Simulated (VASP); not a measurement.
Method: PBEsol GGA, VASP's PBE PAW potentials (set 64) (plane waves; VASP 6.6.1).

A VASP calculation is set up with these files.

File KPOINTS:
```
Automatic mesh
0
Gamma
5 5 5
0 0 0
```

INCAR:
```
SYSTEM  =  CsSnBr3
PREC  =  Accurate; ENCUT  =  400; LREAL  =  .FALSE.
LASPH  =  .TRUE.
EDIFF  =  1E-7; NELM  =  100; ALGO  =  Normal
LMAXMIX  =  4
ISMEAR  =  -5
GGA  =  PS
ISIF  =  2
LWAVE  =  .FALSE.; LCHARG  =  .TRUE.; LORBIT  =  11
NEDOS  =  601
```

### POSCAR
```
CsSnBr3
1
    5.7815118209     0.0000000000     0.0000000000
    0.0000000000     5.7815118209     0.0000000000
    0.0000000000     0.0000000000     5.7815118209
Cs Sn Br
1 1 3
Direct
  0.0000000000   0.0000000000   0.0000000000
  0.5000000000   0.5000000000   0.5000000000
  0.5000000000   0.0000000000   0.5000000000
  0.0000000000   0.5000000000   0.5000000000
  0.5000000000   0.5000000000   0.0000000000
```

POTCAR, in this order: Cs_sv Sn_d Br (PBE.64 set). Program: vasp_std.

The resulting files:

### OUTCAR
```
 ion  position               nearest neighbor table
   1  0.000  0.000  0.000-
   2  0.500  0.500  0.500-   3 2.89   4 2.89   5 2.89   5 2.89   3 2.89   4 2.89
   3  0.500  0.000  0.500-   2 2.89   2 2.89
   4  0.000  0.500  0.500-   2 2.89   2 2.89
   5  0.500  0.500  0.000-   2 2.89   2 2.89
  LATTYP: Found a simple cubic cell.
 ALAT       =     5.7815118209
 Subroutine PRICEL returns:
 Original cell was already a primitive cell.
 Subroutine GETGRP returns: Found 48 space group operations
The static configuration has the point symmetry O_h .
The dynamic configuration has the point symmetry O_h .
 Subroutine INISYM returns: Found 48 space group operations
 Subroutine IBZKPT returns following result:
 Found     10 irreducible k-points:

 Following reciprocal coordinates:
            Coordinates               Weight
  0.000000  0.000000  0.000000      1.000000
  0.200000  0.000000  0.000000      6.000000
  0.400000  0.000000  0.000000      6.000000
  0.200000  0.200000  0.000000     12.000000
  0.400000  0.200000  0.000000     24.000000
  0.400000  0.400000  0.000000     12.000000
  0.200000  0.200000  0.200000      8.000000
  0.400000  0.200000  0.200000     24.000000
  0.400000  0.400000  0.200000     24.000000
  0.400000  0.400000  0.400000      8.000000
   k-points           NKPTS =     10   k-points in BZ     NKDIM =     10   number of bands    NBANDS=     26
   number of dos      NEDOS =    601   number of ions     NIONS =      5
   total plane-waves  NPLWV =  64000
   dimension x,y,z NGX =    40 NGY =   40 NGZ =   40
   dimension x,y,z NGXF=    80 NGYF=   80 NGZF=   80
   ions per type =               1   1   3
   PREC   = accura    normal or accurate (medium, high low for compatibility)
   ISTART =      0    job   : 0-new  1-cont  2-samecut
   ICHARG =      2    charge: 1-file 2-atom 10-const
   ISPIN  =      1    spin polarized calculation?
   LNONCOLLINEAR =      F non collinear calculations
...
```

File OSZICAR:
```
       N       E                     dE             d eps       ncg     rms          rms(c)
DAV:   1     0.352151483133E+03    0.35215E+03   -0.17129E+04   528   0.137E+03
DAV:   2     0.288007404840E+02   -0.32335E+03   -0.31631E+03   620   0.307E+02
DAV:   3    -0.156665127749E+02   -0.44467E+02   -0.44182E+02   634   0.127E+02
DAV:   4    -0.171950486409E+02   -0.15285E+01   -0.15248E+01   640   0.277E+01
DAV:   5    -0.172306910418E+02   -0.35642E-01   -0.35604E-01   670   0.404E+00    0.572E+00
DAV:   6    -0.168625188545E+02    0.36817E+00   -0.75782E-01   724   0.516E+00    0.325E+00
DAV:   7    -0.168335411353E+02    0.28978E-01   -0.32158E-01   700   0.277E+00    0.956E-01
DAV:   8    -0.168370643740E+02   -0.35232E-02   -0.39726E-02   632   0.149E+00    0.154E-01
DAV:   9    -0.168374387462E+02   -0.37437E-03   -0.41151E-03   720   0.468E-01    0.694E-02
DAV:  10    -0.168376479859E+02   -0.20924E-03   -0.48139E-04   646   0.126E-01    0.407E-02
DAV:  11    -0.168376773036E+02   -0.29318E-04   -0.15554E-04   708   0.865E-02    0.136E-02
DAV:  12    -0.168376800360E+02   -0.27324E-05   -0.16108E-05   686   0.259E-02    0.936E-03
DAV:  13    -0.168376801570E+02   -0.12096E-06   -0.55270E-07   678   0.498E-03    0.506E-03
DAV:  14    -0.168376800965E+02    0.60470E-07   -0.12995E-06   666   0.995E-03    0.120E-03
DAV:  15    -0.168376801174E+02   -0.20878E-07   -0.53253E-08   472   0.148E-03
   1 F= -.16837680E+02 E0= -.16837680E+02  d E =0.000000E+00
```

OUTCAR:
```
------------------------ aborting loop because EDIFF is reached ----------------------------------------
  FORCE on cell =-STRESS in cart. coord.  units (eV):
  Direction    XX          YY          ZZ          XY          YZ          ZX
  --------------------------------------------------------------------------------------
  Total       -0.4122024     -0.4122024     -0.4122024      0.0000000      0.0000000     -0.0000000
  in kB       -3.4174084     -3.4174084     -3.4174084      0.0000000      0.0000000     -0.0000000
  external PRESSURE =      -3.4174084 kB  Pullay stress =       0.0000000 kB
  volume of cell :      193.25
      direct lattice vectors                 reciprocal lattice vectors
     5.781511821  0.000000000  0.000000000     0.172965140  0.000000000  0.000000000
     0.000000000  5.781511821  0.000000000     0.000000000  0.172965140  0.000000000
     0.000000000  0.000000000  5.781511821     0.000000000  0.000000000  0.172965140
  FREE ENERGIE OF THE ION-ELECTRON SYSTEM (eV)
  ---------------------------------------------------
  free  energy   TOTEN  =       -16.8376801174 eV

  energy  without entropy=      -16.8376801174  energy(sigma->0) =      -16.83768012

 total charge

# of ion       s       p       d       tot
------------------------------------------
    1        1.848   4.699   0.013   6.560
    2        1.411   0.618  10.005  12.034
    3        1.608   3.218   0.012   4.838
    4        1.608   3.218   0.012   4.838
    5        1.608   3.218   0.012   4.838
--------------------------------------------------
tot          8.083  14.971  10.052  33.107
```
(Selected blocks of OUTCAR.)

The structure comes from a computed database's CsSnBr3 entry (Pm-3m); how it stands against other phases isn't given here. It was relaxed first.
